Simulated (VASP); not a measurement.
**GaAg (space group Pm-3m): computed properties**

All values below come from PBEsol GGA, VASP's PBE PAW potentials (set 64) (plane waves; VASP).

- space group = Pm-3m (221)
- cell = a = b = c = 3.2310 Å, α = β = γ = 90.00°
- volume per atom = 16.87 Å³/atom
- band gap (over mesh and band path) = none (metal, semimetal or under 0.01 eV)
- density = 8.74 g/cm³
- optical Γ-point spectrum = 123 (×3) cm⁻¹
- C11 = 49.9 GPa
- C12 = 95.6 GPa
- C44 = -25.3 GPa

```
AgGa
1.0
    3.23102     0.00000     0.00000
    0.00000     3.23102     0.00000
    0.00000     0.00000     3.23102
Ga Ag
1 1
Direct
  0.50000   0.50000   0.50000
  0.00000   0.00000   0.00000
```

Finite-difference elastic constants of metals are sensitive to mesh and smearing; shear constants can be off by tens of GPa. As computed, C11 is below C12 and C44 is negative, which would make this cubic structure, held by symmetry, mechanically unstable. But both signs rest on shear constants no larger than that possible error, from a single 13×13×13 mesh with the tetrahedron method, so the instability isn't settled without denser meshes and other smearings.

The structure comes from a computed database's GaAg entry (Pm-3m); how it stands against other phases isn't given here. It was relaxed first, which changed the volume by -8 %. Symmetry was kept, so distortions that lower it aren't found.
